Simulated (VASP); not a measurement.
Method: r2SCAN meta-GGA with D4 dispersion, VASP's PBE PAW potentials (set 64) (plane waves; VASP 6.6.1).

VASP ran on this input.

File KPOINTS:
```
Automatic mesh
0
Gamma
6 6 5
0 0 0
```

File POSCAR:
```
GeO2
1
    4.9535370000     0.0000000000     0.0000000000
   -2.4767690000     4.2898890000     0.0000000000
    0.0000000000     0.0000000000     5.6367790000
Ge O
3 6
Direct
  0.5506500000   0.5506500000   0.0000000000
  0.4493500000   0.0000000000   0.3333330000
  0.0000000000   0.4493500000   0.6666670000
  0.3046500000   0.3956000000   0.7560000000
  0.6044000000   0.9090500000   0.0893330000
  0.0909500000   0.6953500000   0.4226670000
  0.3956000000   0.3046500000   0.2440000000
  0.9090500000   0.6044000000   0.9106670000
  0.6953500000   0.0909500000   0.5773330000
```

### INCAR
```
SYSTEM = GeO2
PREC = Accurate; ENCUT = 400; LREAL = .False.
LASPH = .True.
EDIFF = 1E-6; NELM = 100; ALGO = Normal
LMAXMIX = 4; LMIXTAU = .True.
ISMEAR = 0; SIGMA = 0.02
METAGGA = R2SCAN; IVDW = 13
ISIF = 2
LWAVE = .False.; LCHARG = .False.
```

POTCAR, in this order: Ge_d O (PBE.64 set). Program: vasp_std.

What VASP printed:

stdout:
```
 POSCAR found type information on POSCAR GeO
 POSCAR found :  2 types and       9 ions
 Reading from existing POTCAR
 Reading from existing POTCAR

 -----------------------------------------------------------------------------
|                                                                             |
|               ----> ADVICE to this user running VASP <----                  |
|                                                                             |
|     You enforced a specific xc type in the INCAR file but a different       |
|     type was found in the POTCAR file.                                      |
|     I HOPE YOU KNOW WHAT YOU ARE DOING!                                     |
|                                                                             |
 -----------------------------------------------------------------------------

 -----------------------------------------------------------------------------
|                                                                             |
|     EEEEEEE  RRRRRR   RRRRRR   OOOOOOO  RRRRRR      ###     ###     ###     |
|     E        R     R  R     R  O     O  R     R     ###     ###     ###     |
|     E        R     R  R     R  O     O  R     R     ###     ###     ###     |
|     EEEEE    RRRRRR   RRRRRR   O     O  RRRRRR       #       #       #      |
|     E        R   R    R   R    O     O  R   R                               |
|     E        R    R   R    R   O     O  R    R      ###     ###     ###     |
|     EEEEEEE  R     R  R     R  OOOOOOO  R     R     ###     ###     ###     |
|                                                                             |
|     The xc functional is not supported. VDW_S6, VDW_S8, VDW_A1 and          |
|     VDW_A2 have to be defined in INCAR.                                     |
|                                                                             |
|       ---->  I REFUSE TO CONTINUE WITH THIS SICK JOB ... BYE!!! <----       |
|                                                                             |
 -----------------------------------------------------------------------------
```

VASP stops with an error: The xc functional is not supported. VDW_S6, VDW_S8, VDW_A1 and VDW_A2 have to be defined in INCAR. ----> I REFUSE TO CONTINUE WITH THIS SICK JOB ... BYE!!! <----

The structure comes from a computed database's GeO2 entry; how it stands against other phases isn't given here. The cell was not relaxed at this level. The run is one of a series of settings (GGA removed, IVDW = 13, LMIXTAU = .TRUE., METAGGA = R2SCAN against the base run), some of them coarse on purpose.
